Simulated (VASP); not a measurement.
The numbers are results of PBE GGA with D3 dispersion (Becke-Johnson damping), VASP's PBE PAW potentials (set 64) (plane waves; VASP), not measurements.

A VASP calculation is set up with these files.

INCAR:
```
! general
SYSTEM  = SrO
PREC    = Accurate
ENCUT   = 520
LREAL   = .FALSE.
LASPH   = .TRUE.

! electronic loop
EDIFF   = 1E-6
NELM    = 100
ALGO    = Normal
LMAXMIX = 4

! smearing
ISMEAR  = 0
SIGMA   = 0.05

! functional
GGA     = PE
IVDW    = 12

! ions
IBRION  = 2
NSW     = 60
ISIF    = 3
EDIFFG  = -0.01

! output
LWAVE   = .FALSE.
LCHARG  = .FALSE.
```

File POSCAR:
```
SrO
1
    0.0000000000     2.5800000000     2.5800000000
    2.5800000000     0.0000000000     2.5800000000
    2.5800000000     2.5800000000     0.0000000000
Sr O
1 1
Direct
  0.0000000000   0.0000000000   0.0000000000
  0.5000000000   0.5000000000   0.5000000000
```

**KPOINTS**
```
Regular mesh
0
G
 8 8 8
```

POTCAR, in this order: Sr_sv O (PBE.64 set). Program: vasp_std.

Output of the run:

File OUTCAR:
```
 ion  position               nearest neighbor table
   1  0.000  0.000  0.000-   2 2.58   2 2.58   2 2.58   2 2.58   2 2.58   2 2.58
   2  0.500  0.500  0.500-   1 2.58   1 2.58   1 2.58   1 2.58   1 2.58   1 2.58
  LATTYP: Found a face centered cubic cell.
 ALAT       =     5.1600000000
 Subroutine PRICEL returns:
 Original cell was already a primitive cell.
 Subroutine GETGRP returns: Found 48 space group operations
The static configuration has the point symmetry O_h .
The dynamic configuration has the point symmetry O_h .
 Subroutine INISYM returns: Found 48 space group operations
 Subroutine IBZKPT returns following result:
 Found     29 irreducible k-points:

 Following reciprocal coordinates:
            Coordinates               Weight
  0.000000  0.000000  0.000000      1.000000
  0.125000  0.000000  0.000000      8.000000
  0.250000  0.000000  0.000000      8.000000
  0.375000  0.000000  0.000000      8.000000
  0.500000  0.000000  0.000000      4.000000
  0.125000  0.125000  0.000000      6.000000
  0.250000  0.125000  0.000000     24.000000
  0.375000  0.125000  0.000000     24.000000
  0.500000  0.125000  0.000000     24.000000
...
```

**OSZICAR**
```
       N       E                     dE             d eps       ncg     rms          rms(c)
DAV:   1     0.762091476744E+02    0.76209E+02   -0.87666E+03   696   0.131E+03
DAV:   2    -0.110149054556E+02   -0.87224E+02   -0.80283E+02   984   0.250E+02
DAV:   3    -0.141693994665E+02   -0.31545E+01   -0.31360E+01   928   0.470E+01
DAV:   4    -0.142487956169E+02   -0.79396E-01   -0.79370E-01   956   0.635E+00
DAV:   5    -0.142491592793E+02   -0.36366E-03   -0.36366E-03   892   0.517E-01    0.165E+01
DAV:   6    -0.121655802925E+02    0.20836E+01   -0.10539E+01   796   0.242E+01    0.198E+01
DAV:   7    -0.120541629048E+02    0.11142E+00   -0.59780E-01   872   0.685E+00    0.113E+01
DAV:   8    -0.120464942697E+02    0.76686E-02   -0.13688E-01   732   0.413E+00    0.809E-01
DAV:   9    -0.120471838070E+02   -0.68954E-03   -0.13321E-02   968   0.970E-01    0.217E-01
DAV:  10    -0.120478802392E+02   -0.69643E-03   -0.11176E-03   736   0.338E-01    0.505E-02
DAV:  11    -0.120479928098E+02   -0.11257E-03   -0.18056E-04   852   0.118E-01    0.422E-02
DAV:  12    -0.120480087781E+02   -0.15968E-04   -0.25526E-05   744   0.498E-02    0.252E-02
DAV:  13    -0.120480074382E+02    0.13399E-05   -0.31257E-06   860   0.212E-02    0.255E-03
DAV:  14    -0.120480072159E+02    0.22232E-06   -0.34597E-07   416   0.606E-03
   1 F= -.12534191E+02 E0= -.12534191E+02  d E =-.125342E+02
```

### OUTCAR
```
------------------------ aborting loop because EDIFF is reached ----------------------------------------
 Edisp (eV)   -0.48618
  FORCE on cell =-STRESS in cart. coord.  units (eV):
  Direction    XX          YY          ZZ          XY          YZ          ZX
  --------------------------------------------------------------------------------------
  Total       0.00032     0.00032     0.00032     0.00000     0.00000     0.00000
  in kB       0.01483     0.01483     0.01483     0.00000     0.00000     0.00000
  external pressure =        0.01 kB  Pullay stress =        0.00 kB
  volume of cell :       34.35
      direct lattice vectors                 reciprocal lattice vectors
     0.000000000  2.580000000  2.580000000    -0.193798450  0.193798450  0.193798450
     2.580000000  0.000000000  2.580000000     0.193798450 -0.193798450  0.193798450
     2.580000000  2.580000000  0.000000000     0.193798450  0.193798450 -0.193798450
  FREE ENERGIE OF THE ION-ELECTRON SYSTEM (eV)
  ---------------------------------------------------
  free  energy   TOTEN  =       -12.5341914220 eV

  energy  without entropy=      -12.5341914220  energy(sigma->0) =      -12.53419142

 reached required accuracy - stopping structural energy minimisation
```
(Selected blocks of OUTCAR.)

The compound is SrO in the rock salt structure. The run is a relaxation of cell and ions; it stopped after one ionic step, since the starting cell already met the convergence criterion at this level.
